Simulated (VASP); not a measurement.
# PtPb (F-43m) in VASP: a series of runs, part 2 of 3

VASP 6.6.1.

### Step 3. Single point, PBE0

Input file POSCAR:

```
PtPb
1.0
    0.0000000000      2.8652001200      2.8652001200
    2.8652001200      0.0000000000      2.8652001200
    2.8652001200      2.8652001200      0.0000000000
Pt Pb
1 1
Direct
    0.2500000000      0.2500000000      0.2500000000
    0.0000000000      0.0000000000      0.0000000000
```

Input file INCAR.step1:

```
ALGO = Normal
EDIFF = 1E-5
ENCUT = 520
GGA = PE
ISIF = 2
ISMEAR = 0
LASPH = True
LCHARG = False
LREAL = False
LWAVE = True
NBANDS = 19
NELM = 100
PREC = Accurate
SIGMA = 0.025
```

Input file INCAR.step2:

```
AEXX = 0.25
ALGO = Normal
EDIFF = 1E-6
ENCUT = 520
GGA = PE
ISIF = 2
ISMEAR = 0
ISTART = 1
LASPH = True
LCHARG = False
LHFCALC = True
LREAL = False
LWAVE = False
NBANDS = 19
NELM = 100
PREC = Accurate
PRECFOCK = Normal
SIGMA = 0.025
```

Input file KPOINTS:

```
k-points
0
Gamma
  4 4 4
```

Potentials or basis: VASP PAW PBE potentials, release 64 (Pt, Pb_d).

Command:

```console
> cat potpaw_PBE.64/Pt/POTCAR potpaw_PBE.64/Pb_d/POTCAR > POTCAR
> cp INCAR.step1 INCAR
> mpirun -np 1 vasp_std > vasp.out
> cp INCAR.step2 INCAR
> mpirun -np 1 vasp_std > vasp.out
```

OUTCAR:

```text
AEXX = 0.25
   EDIFF = 1E-6
   ENCUT = 520
   GGA = PE
   ISIF = 2
   ISMEAR = 0
   ISTART = 1
   LASPH = True
   LHFCALC = True
   LREAL = False
   NELM = 100
   PREC = Accurate
   PRECFOCK = Normal

 ion  position               nearest neighbor table
   1  0.250  0.250  0.250-   2 2.48   2 2.48   2 2.48   2 2.48
   2  0.000  0.000  0.000-   1 2.48   1 2.48   1 2.48   1 2.48

  LATTYP: Found a face centered cubic cell.
 ALAT       =     5.7304002400

  Lattice vectors:

 A1 = (   0.0000000000,   2.8652001200,   2.8652001200)
 A2 = (   2.8652001200,   0.0000000000,   2.8652001200)
 A3 = (   2.8652001200,   2.8652001200,   0.0000000000)

Analysis of symmetry for initial positions (statically):
=====================================================================
 Subroutine PRICEL returns:
 Original cell was already a primitive cell.

 Routine SETGRP: Setting up the symmetry group for a
 face centered cubic supercell.

 Subroutine GETGRP returns: Found 24 space group operations
 (whereof 24 operations were pure point group operations)
 out of a pool of 48 trial point group operations.

The static configuration has the point symmetry T_d .

Analysis of symmetry for dynamics (positions and initial velocities):
=====================================================================
 Subroutine PRICEL returns:
 Original cell was already a primitive cell.

 Routine SETGRP: Setting up the symmetry group for a
 face centered cubic supercell.

 Subroutine GETGRP returns: Found 24 space group operations
 (whereof 24 operations were pure point group operations)
 out of a pool of 48 trial point group operations.

The dynamic configuration has the point symmetry T_d .

 Subroutine INISYM returns: Found 24 space group operations
 (whereof 24 operations are pure point group operations),
 and found     1 'primitive' translations

----------------------------------------------------------------------------------------

                                     Primitive cell

  volume of cell :      47.0430

  direct lattice vectors                    reciprocal lattice vectors
     0.000000000  2.865200120  2.865200120    -0.174507880  0.174507880  0.174507880
     2.865200120  0.000000000  2.865200120     0.174507880 -0.174507880  0.174507880
     2.865200120  2.865200120  0.000000000     0.174507880  0.174507880 -0.174507880

  length of vectors
     4.052004869  4.052004869  4.052004869     0.302256515  0.302256515  0.302256515

  position of ions in fractional coordinates (direct lattice)
     0.250000000  0.250000000  0.250000000
     0.000000000  0.000000000  0.000000000

  ion indices of the primitive-cell ions
   primitive index   ion index
                 1           1
                 2           2

----------------------------------------------------------------------------------------

 KPOINTS: k-points

Automatic generation of k-mesh.
 Grid dimensions read from file:
 generate k-points for:    4    4    4

 Generating k-lattice:

  Cartesian coordinates                     Fractional coordinates (reciprocal lattice)
    -0.043626970  0.043626970  0.043626970     0.250000000  0.000000000  0.000000000
     0.043626970 -0.043626970  0.043626970     0.000000000  0.250000000  0.000000000
     0.043626970  0.043626970 -0.043626970     0.000000000  0.000000000  0.250000000

  Length of vectors
     0.075564129  0.075564129  0.075564129

  Shift w.r.t. Gamma in fractional coordinates (k-lattice)
     0.000000000  0.000000000  0.000000000

 Subroutine IBZKPT returns following result:
 ===========================================

 Found      8 irreducible k-points:

 Following reciprocal coordinates:
            Coordinates               Weight
  0.000000  0.000000  0.000000      1.000000
  0.250000  0.000000  0.000000      8.000000
  0.500000  0.000000  0.000000      4.000000
  0.250000  0.250000  0.000000      6.000000
  0.500000  0.250000  0.000000     24.000000
 -0.250000  0.250000  0.000000     12.000000
  0.500000  0.500000  0.000000      3.000000
 -0.250000  0.500000  0.250000      6.000000
   k-points           NKPTS =      8   k-points in BZ     NKDIM =     64   number of bands    NBANDS=     19
   number of dos      NEDOS =    301   number of ions     NIONS =      2
   total plane-waves  NPLWV =  27000
   dimension x,y,z NGX =    30 NGY =   30 NGZ =   30
   dimension x,y,z NGXF=    60 NGYF=   60 NGZF=   60
   ions per type =               1   1
   NGX,Y,Z   is equivalent  to a cutoff of  12.31, 12.31, 12.31 a.u.
   NGXF,Y,Z  is equivalent  to a cutoff of  24.62, 24.62, 24.62 a.u.
 SYSTEM =  unknown system
   PREC   = accura    normal or accurate (medium, high low for compatibility)
   ISTART =      1    job   : 0-new  1-cont  2-samecut
   ICHARG =      0    charge: 1-file 2-atom 10-const
   ISPIN  =      1    spin polarized calculation?
   LNONCOLLINEAR =      F non collinear calculations
   LSORBIT =      F    spin-orbit coupling
   LASPH  =      T    aspherical Exc in radial PAW
   ENCUT  =  520.0 eV  38.22 Ry    6.18 a.u.   7.53  7.53  7.53*2*pi/ulx,y,z
   NELM   =    100;   NELMIN=  2; NELMDL=  0     # of ELM steps
   EDIFF  = 0.1E-05   stopping-criterion for ELM
   LREAL  =      F    real-space projection
   EDIFFG = 0.1E-04   stopping-criterion for IOM
   NSW    =      0    number of steps for IOM
   IBRION =     -1    ionic relax: 0-MD 1-quasi-New 2-CG
   NFREE  =      0    steps in history (QN), initial steepest desc. (CG)
   ISIF   =      2    stress and relaxation
   ISYM   =      3    0-nonsym 1-usesym 2-fastsym
   POTIM  = 0.5000    time-step for ionic-motion
   TEBEG  =    0.0;   TEEND  =   0.0 temperature during run
   PSTRESS=    0.0 pullay stress
   NELECT =      24.0000    total number of electrons
   NUPDOWN=      -1.0000    fix difference up-down
   EMIN   =  10.00;   EMAX   =-10.00  energy-range for DOS
   EFERMI =   0.00;   METHOD = LEGACY
   ISMEAR =     0;   SIGMA  =   0.03  broadening in eV -4-tet -1-fermi 0-gaus
   EFERMI_NEDOS =   21; number of points for ismear=-14 and -15
   IALGO  =     38    algorithm
   IMIX   =      1    mixing-type and parameters
     AMIX     =   0.40;   BMIX     =  1.00
     AMIX_MAG =   1.60;   BMIX_MAG =  1.00
  volume/ion in A,a.u.               =      23.52       158.73
  Fermi-wavevector in a.u.,A,eV,Ry     =   1.308118  2.471985 23.281921  1.711173
  Thomas-Fermi vector in A             =   2.438807
   LORBIT       =      0    0 simple, 1 ext, 2 COOP (PROOUT), +10 PAW based schemes
   GGA     = PE    functional components
   LHFCALC =     T    Hartree Fock is set to
   PRECFOCK=normal    Normal, Fast or Accurate (Low or Medium for compatibility)
   ENCUT4O =  -1.0   cutoff for four orbital integrals eV
   NKREDX  =     1    reduce k-point grid by
   NKREDY  =     1    reduce k-point grid by
   NKREDZ  =     1    reduce k-point grid by
   AEXX    =    0.2500 exact exchange contribution
   HFSCREEN=    0.0000 screening length (either q_TF or 0.3 A-1)
   HFSCREENC=   0.0000 screening length for correlation (either q_TF or 0.3 A-1)
   ENCUTFOCK=  -1.0 apply spherical cutoff to Coloumb kernel
   IVDW    =     0    specifies the selected vdW correction
   LEPSILON=     F    determine dielectric tensor
   LRPA    =     F    only Hartree local field effects (RPA)
 non-spin polarized calculation
 Gauss-broadening in eV      SIGMA  =   0.03
  energy-cutoff  :      520.00
  volume of cell :       47.04
 maximum number of plane-waves:      1283
  NGX = 24; NGY = 24; NGZ = 24

 number of electron      24.0000000 magnetization

 Free energy of the ion-electron system (eV)
  ---------------------------------------------------
  ext. energy  EPLUGINS =         0.00000000
  ---------------------------------------------------
  free energy    TOTEN  =       -10.88277219 eV

  energy without entropy =      -10.88144987  energy(sigma->0) =      -10.88211103

 E-fermi :   8.0715     XC(G=0):  -8.5224

 val. band max:        7.6886833737   @ k =   0.5000   0.5000   0.0000
 cond. band min:       8.0714981194   @ k =  -0.2500   0.5000   0.2500
 fundamental gap:      0.3828147457
 Fermi energy:         8.0714981194

 k-point     1 :       0.0000    0.0000    0.0000
  band No.  band energies     occupation
      1     -11.7509      2.00000
      2     -11.7509      2.00000
      3     -11.7509      2.00000
      4     -11.6457      2.00000
      5     -11.6457      2.00000
      6      -5.5232      2.00000
[... 153 lines left out ...]
      6      -2.9010      2.00000
[... 11 lines left out ...]
     18      18.9132      0.00000
     19      24.6648      0.00000

------------------------ aborting loop because EDIFF is reached ----------------------------------------

  FORCE on cell =-STRESS in cart. coord.  units (eV):
  Direction    XX          YY          ZZ          XY          YZ          ZX
  --------------------------------------------------------------------------------------
  -------------------------------------------------------------------------------------
  Total        7.8978036      7.8978036      7.8978036     -0.0000000     -0.0000000      0.0000000
  in kB      268.9812663    268.9812663    268.9812663     -0.0000000     -0.0000000      0.0000000
  external PRESSURE =     268.9812663 kB  Pullay stress =       0.0000000 kB

 VOLUME and BASIS-vectors are now :
 -----------------------------------------------------------------------------
  energy-cutoff  :      520.00
  volume of cell :       47.04
      direct lattice vectors                 reciprocal lattice vectors
     0.000000000  2.865200120  2.865200120    -0.174507880  0.174507880  0.174507880
     2.865200120  0.000000000  2.865200120     0.174507880 -0.174507880  0.174507880
     2.865200120  2.865200120  0.000000000     0.174507880  0.174507880 -0.174507880

 POSITION                                       TOTAL-FORCE (eV/Angst)
 -----------------------------------------------------------------------------------
      1.43260      1.43260      1.43260        -0.000000     -0.000000     -0.000000
      0.00000      0.00000      0.00000         0.000000      0.000000      0.000000
 -----------------------------------------------------------------------------------
    total drift:                               -0.000006     -0.000008      0.000000

  FREE ENERGIE OF THE ION-ELECTRON SYSTEM (eV)
  ---------------------------------------------------
  free  energy   TOTEN  =       -10.8827721861 eV

  energy  without entropy=      -10.8814498668  energy(sigma->0) =      -10.88211103
```

OUTCAR.step1:

```text
EDIFF = 1E-5
   ENCUT = 520
   GGA = PE
   ISIF = 2
   ISMEAR = 0
[... 378 lines left out ...]
 -----------------------------------------------------------------------------------
      1.43260      1.43260      1.43260         0.000000      0.000000      0.000000
      0.00000      0.00000      0.00000        -0.000000     -0.000000     -0.000000
 -----------------------------------------------------------------------------------
    total drift:                               -0.000001     -0.000001     -0.000001

  FREE ENERGIE OF THE ION-ELECTRON SYSTEM (eV)
  ---------------------------------------------------
  free  energy   TOTEN  =        -8.1516393577 eV

  energy  without entropy=       -8.1495086746  energy(sigma->0) =       -8.15057402
```

It took 14 min on 1 thread of Intel Xeon Platinum 8175M at 2.50GHz (Skylake/Cascade Lake), shared host; peak memory 0.2 GiB.

Results:

* Free energy: -10.8828 eV
* Pressure: 26.9 GPa
* Band gap on the k mesh: zero (bands 12 and 13 overlap by 7.45 eV)

Caveat: the k points lie up to 0.47 Å⁻¹ apart, too coarse for converged energies and pressures of a metal; the PAW data sets were made with another functional, which shifts forces and pressure a little; spin-orbit coupling is left out, which moves the levels of the heavy elements.

### Step 4. Single point, PBE0

POSCAR is that of step 3.

Input file INCAR.step1:

```
SYSTEM = PtPb
PREC = Accurate ; ENCUT = 520
EDIFF = 1E-5 ; ISMEAR = 0
SIGMA = 0.01 ; LREAL = .FALSE.
LASPH = .TRUE. ; NELM = 60
ALGO = Normal ; ISIF = 2
LWAVE = .TRUE. ; LCHARG = .FALSE.
GGA = PE ; NBANDS = 19
```

Input file INCAR.step2:

```
SYSTEM = PtPb
PREC = Accurate ; ENCUT = 520
EDIFF = 1E-7 ; ISMEAR = 0
SIGMA = 0.01 ; LREAL = .FALSE.
LASPH = .TRUE. ; NELM = 60
ALGO = Normal ; ISIF = 2
LWAVE = .FALSE. ; LCHARG = .FALSE.
GGA = PE ; LHFCALC = .TRUE.
AEXX = 0.25 ; PRECFOCK = Normal
ISTART = 1 ; NBANDS = 19
```

Input file KPOINTS:

```
regular mesh
0
G
  4 4 4
  0 0 0
```

Command:

```console
> cat potpaw_PBE.64/Pt/POTCAR potpaw_PBE.64/Pb_d/POTCAR > POTCAR
> cp INCAR.step1 INCAR
> mpirun -np 1 vasp_std > vasp.out
> cp INCAR.step2 INCAR
> mpirun -np 1 vasp_std > vasp.out
```

Run time: 20 min. Hardware: 1 thread of Intel Xeon Platinum 8175M at 2.50GHz (Skylake/Cascade Lake), shared host; peak memory 0.2 GiB.

It converged, with:

- Free energy: -10.8820 eV
- Pressure: 26.9 GPa
- Band gap on the k mesh: zero (bands 12 and 13 overlap by 7.45 eV)

Levels at points of the mesh, in eV from the Fermi level:
```
           k point  band 9  band 10  band 11  band 12  band 13  band 14  band 15  band 16
(0.00, 0.00, 0.00)   -6.18    -4.66    -4.66     5.57     7.76     7.76     7.76     8.65
(0.50, 0.00, 0.00)   -5.89    -4.56    -4.56    -3.80     4.17     4.17     6.13     9.23
(0.50, 0.50, 0.00)   -4.74    -4.74    -4.05    -3.11    -0.38    -0.38     6.35     6.37
```

Caveat: the k points lie up to 0.47 Å⁻¹ apart, too coarse for converged energies and pressures of a metal; the PAW data sets were made with another functional, which shifts forces and pressure a little; spin-orbit coupling is left out, which moves the levels of the heavy elements.

[end of part 2 of 3]
